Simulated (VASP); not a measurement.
# Ga2IF3 (P1) in VASP: single point with PBE

Aim: the single point of Ga2IF3 with PBE.

Everything below comes from runs of VASP 6.6.1. Logs are shortened: lines on timing, memory, paths and dates and some standing lists are left out, and cuts for length are marked.

**1. The cell of the first run**

The typed cell holds 12 atoms: a = 3.914 Å, b = 6.661 Å, c = 8.725 Å, α = 88.06°, β = 89.53°, γ = 110.11°.

**2. Single point, PBE**

Input file POSCAR:

```
Ga2IF3
1.0
   -0.1060660000      3.9127200000     -0.0174070000
    6.3136410000     -2.1201790000     -0.1128900000
    0.1682240000      0.0371950000     -8.7231460000
F I Ga
6 2 4
Direct
    0.2022010000      0.4187450000      0.4617170000
    0.7895520000      0.5883760000      0.9653710000
    0.2067770000      0.4163330000      0.0348560000
    0.7989530000      0.5805060000      0.5399970000
    0.2789710000      0.5815570000      0.7390150000
    0.7168320000      0.4279920000      0.2441120000
    0.0245340000      0.0500960000      0.7607410000
    0.9795950000      0.9647710000      0.2390500000
    0.3377070000      0.7192740000      0.5551410000
    0.6446350000      0.2757330000      0.0707930000
    0.3478420000      0.7099390000      0.9436160000
    0.6396900000      0.2786690000      0.4415290000
```

Input file INCAR.step1:

```
PREC = Accurate
ENCUT = 520
EDIFF = 1E-6
ISMEAR = -1
SIGMA = 0.1
LREAL = False
LASPH = True
NELM = 100
ALGO = Normal
ISIF = 2
LWAVE = False
LCHARG = True
GGA = PE
NBANDS = 66
```

Input file KPOINTS.step1:

```
Automatic mesh
0
Gamma
  5 3 2
  0.5 0 0
```

Input file INCAR.step2:

```
PREC = Accurate
ENCUT = 520
EDIFF = 1E-6
ISMEAR = -5
SIGMA = 0.1
LREAL = False
LASPH = True
NELM = 100
ALGO = Normal
ISIF = 2
LWAVE = False
LCHARG = False
GGA = PE
LORBIT = 11
NEDOS = 1001
ICHARG = 11
```

Input file KPOINTS.step2:

```
regular mesh
0
Gamma
  8 5 3
```

Potentials or basis: VASP PAW PBE potentials, release 64 (F, I, Ga_d).

Run with:

```console
cat potpaw_PBE.64/F/POTCAR potpaw_PBE.64/I/POTCAR potpaw_PBE.64/Ga_d/POTCAR > POTCAR
cp INCAR.step1 INCAR
cp KPOINTS.step1 KPOINTS
mpirun -np 1 vasp_std > vasp.out
cp INCAR.step2 INCAR
cp KPOINTS.step2 KPOINTS
mpirun -np 1 vasp_std > vasp.out
```

OUTCAR:

```text
PREC = Accurate
   ENCUT = 520
   EDIFF = 1E-6
   ISMEAR = -5
   LREAL = False
   LASPH = True
   NELM = 100
   ISIF = 2
   GGA = PE
   LORBIT = 11
   ICHARG = 11

 ion  position               nearest neighbor table
   1  0.202  0.419  0.462-   9 2.08  12 2.09  12 2.22
   2  0.790  0.588  0.965-  11 2.06  10 2.13  11 2.15
   3  0.207  0.416  0.035-  11 1.98  10 2.09  10 2.24
   4  0.799  0.581  0.540-   9 2.00  12 2.11   9 2.30
   5  0.279  0.582  0.739-   9 1.79  11 1.99
   6  0.717  0.428  0.244-  10 1.82  12 1.93
   7  0.025  0.050  0.761-  11 3.20
   8  0.980  0.965  0.239-  10 3.04  10 3.14
   9  0.338  0.719  0.555-   5 1.79   4 2.00   1 2.08   4 2.30
  10  0.645  0.276  0.071-   6 1.82   3 2.09   2 2.13   3 2.24   8 3.04   8 3.14
  11  0.348  0.710  0.944-   3 1.98   5 1.99   2 2.06   2 2.15   7 3.20
  12  0.640  0.279  0.442-   6 1.93   1 2.09   4 2.11   1 2.22

  LATTYP: Found a triclinic cell.
 ALAT       =     8.3546532918
 B/A-ratio  =     0.4685049066
 C/A-ratio  =     1.0443099085
 COS(alpha) =     0.0081853099
 COS(beta)  =     0.0346681909
 COS(gamma) =     0.6629154888

  Lattice vectors:

 A1 = (  -6.1015090000,  -5.7052610000,   0.1477040000)
 A2 = (   0.1060660000,  -3.9127200000,   0.0174070000)
 A3 = (  -0.1682240000,  -0.0371950000,   8.7231460000)

Analysis of symmetry for initial positions (statically):
=====================================================================
 Subroutine PRICEL returns:
 Original cell was already a primitive cell.

 Routine SETGRP: Setting up the symmetry group for a
 triclinic supercell.

 Subroutine GETGRP returns: Found  1 space group operations
 (whereof  1 operations were pure point group operations)
 out of a pool of  2 trial point group operations.

The static configuration has the point symmetry C_1 .

Analysis of symmetry for dynamics (positions and initial velocities):
=====================================================================
 Subroutine PRICEL returns:
 Original cell was already a primitive cell.

 Routine SETGRP: Setting up the symmetry group for a
 triclinic supercell.

 Subroutine GETGRP returns: Found  1 space group operations
 (whereof  1 operations were pure point group operations)
 out of a pool of  2 trial point group operations.

The dynamic configuration has the point symmetry C_1 .

 Subroutine INISYM returns: Found  1 space group operations
 (whereof  1 operations are pure point group operations),
 and found     1 'primitive' translations

----------------------------------------------------------------------------------------

                                     Primitive cell

  volume of cell :     213.4456

  direct lattice vectors                    reciprocal lattice vectors
    -0.106066000  3.912720000 -0.017407000     0.086667648  0.257938398  0.002771202
     6.313641000 -2.120179000 -0.112890000     0.159902931  0.004348449  0.003102235
     0.168224000  0.037195000 -8.723146000    -0.002242318 -0.000570990 -0.114683217

  length of vectors
     3.914196060  6.661078428  8.724847215     0.272123461  0.159992126  0.114706558

  position of ions in fractional coordinates (direct lattice)
     0.202201000  0.418745000  0.461717000
     0.789552000  0.588376000  0.965371000
     0.206777000  0.416333000  0.034856000
     0.798953000  0.580506000  0.539997000
     0.278971000  0.581557000  0.739015000
     0.716832000  0.427992000  0.244112000
     0.024534000  0.050096000  0.760741000
     0.979595000  0.964771000  0.239050000
     0.337707000  0.719274000  0.555141000
     0.644635000  0.275733000  0.070793000
     0.347842000  0.709939000  0.943616000
     0.639690000  0.278669000  0.441529000

  ion indices of the primitive-cell ions
   primitive index   ion index
                 1           1
                 2           2
                 3           3
[... 27 lines left out ...]

  Shift w.r.t. Gamma in fractional coordinates (k-lattice)
     0.000000000  0.000000000  0.000000000

 TETIRR: Found    358 inequivalent tetrahedra from      720

 Subroutine IBZKPT returns following result:
 ===========================================

 Found     61 irreducible k-points:

 Following reciprocal coordinates:
            Coordinates               Weight
  0.000000  0.000000  0.000000      1.000000
  0.125000 -0.000000  0.000000      2.000000
  0.250000 -0.000000  0.000000      2.000000
  0.375000 -0.000000  0.000000      2.000000
  0.500000 -0.000000  0.000000      1.000000
  0.000000  0.200000 -0.000000      2.000000
[... 16 lines left out ...]
  0.125000 -0.000000  0.333333      2.000000
  0.250000 -0.000000  0.333333      2.000000
 [... further k-points ...]
   k-points           NKPTS =     61   k-points in BZ     NKDIM =     61   number of bands    NBANDS=     64
   number of dos      NEDOS =   1001   number of ions     NIONS =     12
   total plane-waves  NPLWV = 105000
   dimension x,y,z NGX =    30 NGY =   50 NGZ =   70
   dimension x,y,z NGXF=    60 NGYF=  100 NGZF=  140
   ions per type =               6   2   4
   NGX,Y,Z   is equivalent  to a cutoff of  12.74, 12.48, 13.34 a.u.
   NGXF,Y,Z  is equivalent  to a cutoff of  25.48, 24.96, 26.68 a.u.
 SYSTEM =  unknown system
   PREC   = accura    normal or accurate (medium, high low for compatibility)
   ISTART =      0    job   : 0-new  1-cont  2-samecut
   ICHARG =     11    charge: 1-file 2-atom 10-const
   ISPIN  =      1    spin polarized calculation?
   LNONCOLLINEAR =      F non collinear calculations
   LSORBIT =      F    spin-orbit coupling
   LASPH  =      T    aspherical Exc in radial PAW
   ENCUT  =  520.0 eV  38.22 Ry    6.18 a.u.   7.28 12.39 16.22*2*pi/ulx,y,z
   NELM   =    100;   NELMIN=  2; NELMDL=  0     # of ELM steps
   EDIFF  = 0.1E-05   stopping-criterion for ELM
   LREAL  =      F    real-space projection
   EDIFFG = 0.1E-04   stopping-criterion for IOM
   NSW    =      0    number of steps for IOM
   IBRION =     -1    ionic relax: 0-MD 1-quasi-New 2-CG
   NFREE  =      0    steps in history (QN), initial steepest desc. (CG)
   ISIF   =      2    stress and relaxation
   ISYM   =      2    0-nonsym 1-usesym 2-fastsym
   POTIM  = 0.5000    time-step for ionic-motion
   TEBEG  =    0.0;   TEEND  =   0.0 temperature during run
   PSTRESS=    0.0 pullay stress
   NELECT =     108.0000    total number of electrons
   NUPDOWN=      -1.0000    fix difference up-down
   EMIN   =  10.00;   EMAX   =-10.00  energy-range for DOS
   EFERMI =   0.00;   METHOD = LEGACY
   ISMEAR =    -5;   SIGMA  =   0.10  broadening in eV -4-tet -1-fermi 0-gaus
   EFERMI_NEDOS =   21; number of points for ismear=-14 and -15
   IALGO  =     38    algorithm
   IMIX   =      4    mixing-type and parameters
     AMIX     =   0.40;   BMIX     =  1.00
     AMIX_MAG =   1.60;   BMIX_MAG =  1.00
  volume/ion in A,a.u.               =      17.79       120.03
  Fermi-wavevector in a.u.,A,eV,Ry     =   1.304529  2.465202 23.154331  1.701795
  Thomas-Fermi vector in A             =   2.435458
   LORBIT       =     11    0 simple, 1 ext, 2 COOP (PROOUT), +10 PAW based schemes
   GGA     = PE    functional components
   LHFCALC =     F    Hartree Fock is set to
   AEXX    =    0.0000 exact exchange contribution
   IVDW    =     0    specifies the selected vdW correction
   LEPSILON=     F    determine dielectric tensor
   LRPA    =     F    only Hartree local field effects (RPA)
 non-spin polarized calculation
 Fermi weights with tetrahedron method with Bloechl corrections
  energy-cutoff  :      520.00
  volume of cell :      213.45
 maximum number of plane-waves:      5764
 NGX is ok and might be reduce to    30

 number of electron     108.0000003 magnetization

 Free energy of the ion-electron system (eV)
  ---------------------------------------------------
  ext. energy  EPLUGINS =         0.00000000
  ---------------------------------------------------
  free energy    TOTEN  =       -42.42716291 eV

  energy without entropy =      -42.42716291  energy(sigma->0) =      -42.42716291

 E-fermi :   3.4877     XC(G=0):  -9.6080

 val. band max:        3.5532040053   @ k =   0.1250   0.4000   0.3333
 cond. band min:       3.4591573972   @ k =   0.3750   0.0000   0.3333
 fundamental gap:     -0.0940466080
 Fermi energy:         3.4877062625

 k-point     1 :       0.0000    0.0000    0.0000
  band No.  band energies     occupation
      1     -21.6356      2.00000
      2     -21.2760      2.00000
      3     -21.1926      2.00000
      4     -20.7724      2.00000
      5     -20.1985      2.00000
      6     -19.9087      2.00000
[... 1597 lines left out ...]
     63       9.5671      0.00000
     64      10.0835      0.00000

 [... further k-points ...]

------------------------ aborting loop because EDIFF is reached ----------------------------------------

  FORCE on cell =-STRESS in cart. coord.  units (eV):
  Direction    XX          YY          ZZ          XY          YZ          ZX
  --------------------------------------------------------------------------------------
  -------------------------------------------------------------------------------------
  Total        4.4820879      7.1547192      9.4224569      0.1940283     -0.4717682      0.2350089
  in kB       33.6436966     53.7051496     70.7273678      1.4564257     -3.5412124      1.7640366
  external PRESSURE =      52.6920713 kB  Pullay stress =       0.0000000 kB

 VOLUME and BASIS-vectors are now :
 -----------------------------------------------------------------------------
  energy-cutoff  :      520.00
  volume of cell :      213.45
      direct lattice vectors                 reciprocal lattice vectors
    -0.106066000  3.912720000 -0.017407000     0.086667648  0.257938398  0.002771202
     6.313641000 -2.120179000 -0.112890000     0.159902931  0.004348449  0.003102235
     0.168224000  0.037195000 -8.723146000    -0.002242318 -0.000570990 -0.114683217

 POSITION                                       TOTAL-FORCE (eV/Angst)
 -----------------------------------------------------------------------------------
      2.70003     -0.07948     -4.07842        -0.381656      0.042902      0.516115
      3.79345      1.87774     -8.50124         0.012697      0.447900      0.400851
      2.61251     -0.07234     -0.35465        -0.541320     -0.437247     -0.367396
      3.67121      1.91539     -4.78991         0.501800     -0.302485     -0.080858
      3.76647     -0.11398     -6.51704        -0.823031      0.125280     -1.781342
      2.66722      1.90642     -2.19022         1.087371      0.010667     -0.963850
      0.44166      0.01808     -6.64214        -0.355458      0.037558     -0.159120
      6.02753      1.79629     -2.21123         0.114726     -0.095691      0.174273
      4.59881     -0.18299     -4.92965         0.841469      0.271780      1.707703
      1.68441      1.94031     -0.65989        -0.891907     -0.131611      1.532660
      4.60414     -0.10909     -8.31750         0.770977      0.203395      0.086216
      1.76584      1.92852     -3.89412        -0.335669     -0.172447     -1.065252
 -----------------------------------------------------------------------------------
    total drift:                               -0.004132     -0.000571      0.001531

  FREE ENERGIE OF THE ION-ELECTRON SYSTEM (eV)
  ---------------------------------------------------
  free  energy   TOTEN  =       -42.4271629082 eV

  energy  without entropy=      -42.4271629082  energy(sigma->0) =      -42.42716291

 total charge

# of ion       s       p       d       tot
------------------------------------------
    1        1.750   4.335   0.000   6.085
    2        1.751   4.346   0.000   6.097
    3        1.751   4.352   0.000   6.103
    4        1.750   4.337   0.000   6.088
    5        1.746   4.381   0.000   6.127
    6        1.747   4.383   0.000   6.130
    7        1.528   2.692   0.017   4.238
    8        1.530   2.690   0.023   4.243
    9        0.856   0.484  10.093  11.432
   10        0.877   0.470  10.080  11.426
   11        0.887   0.434  10.063  11.385
   12        0.915   0.401  10.046  11.362
--------------------------------------------------
tot         17.089  33.306  40.321  90.715
```

Run time: 9.6 min. Hardware: 1 thread of Intel Xeon 6975P-C (Granite Rapids), shared host; peak memory 0.73 GiB.

What came out:

* Valence electrons inside the program's atomic spheres: F 6.08, 6.10, 6.09, 6.13 (each value once); I 4.24; Ga 11.43, 11.38, 11.36 (each value once)

Caveat: the k points lie up to 0.36 Å⁻¹ apart; spin-orbit coupling is left out, which moves the levels of the heavy elements.
